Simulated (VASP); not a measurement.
# Cs2KMoF6 (Fm-3m) in VASP: further runs

One crystal, Cs2KMoF6, is run at these levels: r2SCAN; tasks: single point.

Program: VASP 6.6.1. These are calculated values, not measurements. Logs are shortened: lines on timing, memory, paths and dates and some standing lists are left out, and cuts for length are marked.

## Step 1: Starting point

Symmetry: Fm-3m, No. 225, cubic system. The conventional cell has a = 9.167 Å, b = 9.167 Å, c = 9.167 Å, α = 90.00°, β = 90.00°, γ = 90.00°. Around K (site symmetry m-3m) lie 6 F at 2.61 Å. Mo (site symmetry m-3m) is surrounded by 6 F at 1.97 Å. Around F (site symmetry 4mm) lie 1 Mo at 1.97 Å. Cs (site symmetry -43m) is surrounded by 12 F at 3.26 Å.

The cell was built by a generator and needn't be a form met in nature.

## Step 2: Single point, r2SCAN

The input, POSCAR:

```
Cs2KMoF6
1.0
    0.0000000000      4.5832694100      4.5832694100
    4.5832694100      0.0000000000      4.5832694100
    4.5832694100      4.5832694100      0.0000000000
K Mo F Cs
1 1 6 2
Direct
    0.5000000000      0.5000000000      0.5000000000
    0.0000000000      0.0000000000      0.0000000000
    0.7850000000      0.2150000000      0.2150000000
    0.2150000000      0.7850000000      0.2150000000
    0.2150000000      0.7850000000      0.7850000000
    0.7850000000      0.2150000000      0.7850000000
    0.2150000000      0.2150000000      0.7850000000
    0.7850000000      0.7850000000      0.2150000000
    0.2500000000      0.2500000000      0.2500000000
    0.7500000000      0.7500000000      0.7500000000
```

The input, INCAR.step1:

```
PREC     = Accurate       # precision mode
ENCUT    = 520            # plane-wave cutoff, eV
ISMEAR   = -5             # smearing method
SIGMA    = 0.1            # smearing width, eV
LREAL    = False          # projectors in reciprocal space
LASPH    = True           # aspherical terms in the spheres
NELM     = 100            # most SCF steps
NBANDS   = 52             # bands
GGA      = PE             # functional
ALGO     = Normal         # electronic algorithm
EDIFF    = 1E-4           # SCF threshold, eV
LWAVE    = True           # write WAVECAR
LCHARG   = False          # write CHGCAR
```

The input, INCAR.step2:

```
PREC     = Accurate       # precision mode
ENCUT    = 520            # plane-wave cutoff, eV
EDIFF    = 1E-6           # SCF threshold, eV
ISMEAR   = -5             # smearing method
SIGMA    = 0.1            # smearing width, eV
LREAL    = False          # projectors in reciprocal space
LASPH    = True           # aspherical terms in the spheres
NELM     = 100            # most SCF steps
ALGO     = Normal         # electronic algorithm
ISIF     = 2              # what is computed and relaxed
LWAVE    = False          # write WAVECAR
LCHARG   = False          # write CHGCAR
METAGGA  = R2SCAN         # meta-GGA
LMIXTAU  = True         
NBANDS   = 52             # bands
ISTART   = 1
```

The input, KPOINTS:

```
Automatic mesh
0
Gamma
  4 4 4
```

Potentials or basis: VASP PAW PBE potentials, release 64 (K_sv, Mo_sv, F, Cs_sv).

Run with:

```console
cat potpaw_PBE.64/K_sv/POTCAR potpaw_PBE.64/Mo_sv/POTCAR potpaw_PBE.64/F/POTCAR potpaw_PBE.64/Cs_sv/POTCAR > POTCAR
cp INCAR.step1 INCAR
mpirun -np 1 vasp_std > vasp.out
cp INCAR.step2 INCAR
mpirun -np 1 vasp_std > vasp.out
```

OUTCAR:

```text
PREC = Accurate
   ENCUT = 520
   EDIFF = 1E-6
   ISMEAR = -5
   LREAL = False
   LASPH = True
   NELM = 100
   ISIF = 2
   METAGGA = R2SCAN
   ISTART = 1

 ion  position               nearest neighbor table
   1  0.500  0.500  0.500-   3 2.61   4 2.61   5 2.61   6 2.61   7 2.61   8 2.61
   2  0.000  0.000  0.000-   3 1.97   4 1.97   5 1.97   6 1.97   7 1.97   8 1.97
   3  0.785  0.215  0.215-   2 1.97   1 2.61
   4  0.215  0.785  0.215-   2 1.97   1 2.61
   5  0.215  0.785  0.785-   2 1.97   1 2.61
   6  0.785  0.215  0.785-   2 1.97   1 2.61
   7  0.215  0.215  0.785-   2 1.97   1 2.61
   8  0.785  0.785  0.215-   2 1.97   1 2.61
   9  0.250  0.250  0.250-
  10  0.750  0.750  0.750-

  LATTYP: Found a face centered cubic cell.
 ALAT       =     9.1665388200

  Lattice vectors:

 A1 = (   0.0000000000,   4.5832694100,   4.5832694100)
 A2 = (   4.5832694100,   0.0000000000,   4.5832694100)
 A3 = (   4.5832694100,   4.5832694100,   0.0000000000)

Analysis of symmetry for initial positions (statically):
=====================================================================
 Subroutine PRICEL returns:
 Original cell was already a primitive cell.

 Routine SETGRP: Setting up the symmetry group for a
 face centered cubic supercell.

 Subroutine GETGRP returns: Found 48 space group operations
 (whereof 48 operations were pure point group operations)
 out of a pool of 48 trial point group operations.

The static configuration has the point symmetry O_h .

Analysis of symmetry for dynamics (positions and initial velocities):
=====================================================================
 Subroutine PRICEL returns:
 Original cell was already a primitive cell.

 Routine SETGRP: Setting up the symmetry group for a
 face centered cubic supercell.

 Subroutine GETGRP returns: Found 48 space group operations
 (whereof 48 operations were pure point group operations)
 out of a pool of 48 trial point group operations.

The dynamic configuration has the point symmetry O_h .

 Subroutine INISYM returns: Found 48 space group operations
 (whereof 48 operations are pure point group operations),
 and found     1 'primitive' translations

[... 99 lines left out ...]
   IBRION =     -1    ionic relax: 0-MD 1-quasi-New 2-CG
   NFREE  =      0    steps in history (QN), initial steepest desc. (CG)
   ISIF   =      2    stress and relaxation
   ISYM   =      2    0-nonsym 1-usesym 2-fastsym
   POTIM  = 0.5000    time-step for ionic-motion
   TEBEG  =    0.0;   TEEND  =   0.0 temperature during run
   PSTRESS=    0.0 pullay stress
   NELECT =      83.0000    total number of electrons
   NUPDOWN=      -1.0000    fix difference up-down
   EMIN   =  10.00;   EMAX   =-10.00  energy-range for DOS
   EFERMI =   0.00;   METHOD = LEGACY
   ISMEAR =    -5;   SIGMA  =   0.10  broadening in eV -4-tet -1-fermi 0-gaus
   EFERMI_NEDOS =   21; number of points for ismear=-14 and -15
   IALGO  =     38    algorithm
   IMIX   =      4    mixing-type and parameters
     AMIX     =   0.40;   BMIX     =  1.00
     AMIX_MAG =   1.60;   BMIX_MAG =  1.00
  volume/ion in A,a.u.               =      19.26       129.94
  Fermi-wavevector in a.u.,A,eV,Ry     =   1.236656  2.336940 20.807626  1.529317
  Thomas-Fermi vector in A             =   2.371255
   LORBIT       =      0    0 simple, 1 ext, 2 COOP (PROOUT), +10 PAW based schemes
   METAGGA = R2SCAN    functional components
   LHFCALC =     F    Hartree Fock is set to
   AEXX    =    0.0000 exact exchange contribution
   IVDW    =     0    specifies the selected vdW correction
   LEPSILON=     F    determine dielectric tensor
   LRPA    =     F    only Hartree local field effects (RPA)
 non-spin polarized calculation
 Fermi weights with tetrahedron method with Bloechl corrections
  energy-cutoff  :      520.00
  volume of cell :      192.56
 maximum number of plane-waves:      5218
   NGX = 25   NGY = 25   NGZ = 25

 number of electron      83.0000003 magnetization

 Free energy of the ion-electron system (eV)
  ---------------------------------------------------
  ext. energy  EPLUGINS =         0.00000000
  ---------------------------------------------------
  free energy    TOTEN  =      -127.44710566 eV

  energy without entropy =     -127.44710566  energy(sigma->0) =     -127.44710566

 E-fermi :   4.4931     XC(G=0):  -9.4634

 val. band max:        4.4924931217   @ k =   0.5000   0.0000   0.0000
 cond. band min:       4.4829281359   @ k =  -0.2500   0.5000   0.2500
 fundamental gap:     -0.0095649858
 Fermi energy:         4.4931293570

 k-point     1 :       0.0000    0.0000    0.0000
  band No.  band energies     occupation
      1     -59.7088      2.00000
      2     -33.3563      2.00000
      3     -33.3563      2.00000
      4     -33.3563      2.00000
      5     -28.8573      2.00000
      6     -23.0772      2.00000
[... 429 lines left out ...]
     51       8.5057      0.00000
     52       8.9013      0.00000

------------------------ aborting loop because EDIFF is reached ----------------------------------------

  FORCE on cell =-STRESS in cart. coord.  units (eV):
  Direction    XX          YY          ZZ          XY          YZ          ZX
  --------------------------------------------------------------------------------------
  -------------------------------------------------------------------------------------
  Total        5.3364595      5.3364595      5.3364595     -0.0000000     -0.0000000      0.0000000
  in kB       44.4025229     44.4025229     44.4025229     -0.0000000     -0.0000000      0.0000000
  external PRESSURE =      44.4025229 kB  Pullay stress =       0.0000000 kB

 VOLUME and BASIS-vectors are now :
 -----------------------------------------------------------------------------
  energy-cutoff  :      520.00
  volume of cell :      192.56
      direct lattice vectors                 reciprocal lattice vectors
     0.000000000  4.583269410  4.583269410    -0.109092431  0.109092431  0.109092431
     4.583269410  0.000000000  4.583269410     0.109092431 -0.109092431  0.109092431
     4.583269410  4.583269410  0.000000000     0.109092431  0.109092431 -0.109092431

 POSITION                                       TOTAL-FORCE (eV/Angst)
 -----------------------------------------------------------------------------------
      4.58327      4.58327      4.58327        -0.000000      0.000000     -0.000000
      0.00000      0.00000      0.00000        -0.000000      0.000000     -0.000000
      1.97081      4.58327      4.58327         1.826041      0.000000     -0.000000
      4.58327      1.97081      4.58327        -0.000000      1.826041     -0.000000
      7.19573      4.58327      4.58327        -1.826041      0.000000     -0.000000
      4.58327      7.19573      4.58327        -0.000000     -1.826041     -0.000000
      4.58327      4.58327      1.97081        -0.000000      0.000000      1.826041
      4.58327      4.58327      7.19573        -0.000000      0.000000     -1.826041
      2.29163      2.29163      2.29163        -0.000000     -0.000000      0.000000
      6.87490      6.87490      6.87490        -0.000000     -0.000000     -0.000000
 -----------------------------------------------------------------------------------
    total drift:                                0.000000      0.000000     -0.000000

  FREE ENERGIE OF THE ION-ELECTRON SYSTEM (eV)
  ---------------------------------------------------
  free  energy   TOTEN  =      -127.4471056586 eV

  energy  without entropy=     -127.4471056586  energy(sigma->0) =     -127.44710566
```

OSZICAR.step1:

```text
N       E                     dE             d eps       ncg     rms          rms(c)
DAV:   1     0.738792589319E+03    0.73879E+03   -0.43326E+04   832   0.150E+03
DAV:   2    -0.227859050915E+01   -0.74107E+03   -0.72482E+03  1024   0.390E+02
DAV:   3    -0.541046475746E+02   -0.51826E+02   -0.51591E+02  1112   0.104E+02
DAV:   4    -0.550008344117E+02   -0.89619E+00   -0.87909E+00  1184   0.128E+01
DAV:   5    -0.550281954512E+02   -0.27361E-01   -0.27268E-01  1144   0.172E+00    0.378E+01
DAV:   6    -0.490077515100E+02    0.60204E+01   -0.28011E+01   940   0.315E+01    0.192E+01
DAV:   7    -0.490215468754E+02   -0.13795E-01   -0.36068E+00   996   0.810E+00    0.119E+01
DAV:   8    -0.489889668922E+02    0.32580E-01   -0.27876E-01   992   0.298E+00    0.101E+00
DAV:   9    -0.489878099858E+02    0.11569E-02   -0.48989E-02  1072   0.101E+00    0.365E-01
DAV:  10    -0.489897194077E+02   -0.19094E-02   -0.13743E-02   960   0.590E-01    0.156E-01
DAV:  11    -0.489894159380E+02    0.30347E-03   -0.22778E-03  1008   0.233E-01    0.492E-02
DAV:  12    -0.489894507397E+02   -0.34802E-04   -0.29216E-04   808   0.691E-02
   1 F= -.48989451E+02 E0= -.48989451E+02  d E =0.000000E+00
```

It took 2.6 min on 1 thread of Intel Xeon 6975P-C (Granite Rapids), shared host; peak memory 0.41 GiB.

Results:

| Quantity | Value |
| --- | --- |
| Free energy | -127.4471 eV |
| Pressure | 4.4 GPa |
| Largest force | 1.826 eV/Å |
| Band gap on the k mesh | none (metal or under the smearing width) |

Forces in eV/Å, atoms in the order of the input:
```
K    0.000  0.000  0.000
Mo   0.000  0.000  0.000
F    1.826  0.000  0.000
F    0.000  1.826  0.000
F   -1.826  0.000  0.000
F    0.000 -1.826  0.000
F    0.000  0.000  1.826
F    0.000  0.000 -1.826
Cs   0.000  0.000  0.000
Cs   0.000  0.000  0.000
```

Caveat: the PAW data sets were made with another functional, which shifts forces and pressure a little; an odd number of electrons without spin polarisation forces a metal; a magnetic or distorted state may lie lower; tetrahedron occupations give inexact forces and stress in metals. The run has no spin-orbit coupling, so splittings on Cs are missing.

## Step 3: Single point, r2SCAN

POSCAR is that of step 2.

The input, INCAR.step1:

```
ALGO = Normal ; EDIFF = 1E-4
ENCUT = 520 ; GGA = PE
ISMEAR = -5 ; LASPH = True
LCHARG = False ; LREAL = False
LWAVE = True ; NBANDS = 52
NELM = 100 ; PREC = Accurate
SIGMA = 0.1
```

The input, INCAR.step2:

```
ALGO = Normal ; EDIFF = 1E-6
ENCUT = 520 ; ISIF = 2
ISMEAR = -5 ; ISTART = 1
LASPH = True ; LCHARG = True
LELF = True ; LMIXTAU = True
LREAL = False ; LVHAR = True
LWAVE = False ; METAGGA = R2SCAN
NBANDS = 52 ; NELM = 100
PREC = Accurate ; SIGMA = 0.1
```

The input, KPOINTS:

```
k-points
0
Gamma
  4 4 4
```

Potentials or basis: VASP PAW PBE potentials, release 64 (K_sv, Mo_sv, F, Cs_sv).

Run with:

```console
cat potpaw_PBE.64/K_sv/POTCAR potpaw_PBE.64/Mo_sv/POTCAR potpaw_PBE.64/F/POTCAR potpaw_PBE.64/Cs_sv/POTCAR > POTCAR
cp INCAR.step1 INCAR
mpirun -np 1 vasp_std > vasp.out
cp INCAR.step2 INCAR
mpirun -np 1 vasp_std > vasp.out
```

Run time: 2.7 min. Hardware: 1 thread of Intel Xeon 6975P-C (Granite Rapids), shared host; peak memory 0.41 GiB.

It converged, with:

| Property | Result |
| --- | --- |
| Free energy | -127.4471 eV |
| Pressure | 4.4 GPa |
| Largest force | 1.826 eV/Å |
| Band gap on the k mesh | none (metal or under the smearing width) |

Forces on the atoms (eV/Å):
```
K    0.000  0.000  0.000
Mo   0.000  0.000  0.000
F    1.826  0.000  0.000
F    0.000  1.826  0.000
F   -1.826  0.000  0.000
F    0.000 -1.826  0.000
F    0.000  0.000  1.826
F    0.000  0.000 -1.826
Cs   0.000  0.000  0.000
Cs   0.000  0.000  0.000
```

Levels at points of the mesh, in eV from the Fermi level:
```
           k point  band 37  band 38  band 39  band 40  band 41  band 42  band 43  band 44  band 45  band 46
(0.00, 0.00, 0.00)    -7.12    -6.86    -6.86    -6.86    -0.09    -0.09    -0.09     1.09     1.97     1.97
(0.50, 0.00, 0.00)    -7.19    -6.93    -6.92    -6.92     0.00     0.00     0.01     2.77     3.12     3.21
(0.50, 0.50, 0.00)    -7.13    -7.01    -7.01    -6.87    -0.10     0.07     0.07     2.24     2.61     2.83
```

Caveat: the PAW data sets were made with another functional, which shifts forces and pressure a little; an odd number of electrons without spin polarisation forces a metal; a magnetic or distorted state may lie lower; tetrahedron occupations give inexact forces and stress in metals. The run has no spin-orbit coupling, so splittings on Cs are missing.
